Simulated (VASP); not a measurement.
Consider the following.

```
CoO
1.0
    4.27176     2.12848     2.12848
    2.12848     4.27176     2.12848
    2.12848     2.12848     4.27176
Co O
2 2
Direct
  0.00000   0.00000   0.00000
  0.50000   0.50000   0.50000
  0.25000   0.25000   0.25000
  0.75000   0.75000   0.75000
```
Starting moments (μB, in the order of the record's atoms Co Co O O): 2.7 -2.7 0.0 0.0.

Level of theory: PBE GGA + U (Dudarev), VASP's PBE PAW potentials (set 64) (plane waves; VASP). Numerical set-up: 520 eV cut-off, 10×10×10 Γ-centred mesh, tetrahedra with Blöchl corrections, potentials Co O, U − J: Co 3.32 eV.

The cores are frozen, which limits the accuracy of field gradients.

Problem. Give the principal components of the electric field gradient (V/Å²) and the asymmetry η at each nucleus.

Solution. 
```
atom   Vxx   Vyy     Vzz     η
----  ----  ----  ------  ----
Co1   58.3  58.3  -116.6  0.00
Co2   58.3  58.3  -116.6  0.00
O3     3.5   3.5    -7.1  0.00
O4     3.5   3.5    -7.1  0.00
```

The compound is CoO in the rock salt, AFM-II order structure. It was relaxed first, and the run kept its rhombohedral symmetry (R-3m) and left out spin–orbit coupling. High-spin Co²⁺ has a partly filled t2g shell, so the gradient at Co depends strongly on which 3d orbitals are filled. Orbital orders that break the symmetry, as in real CoO at low temperature, were not tried and can give a quite different value.
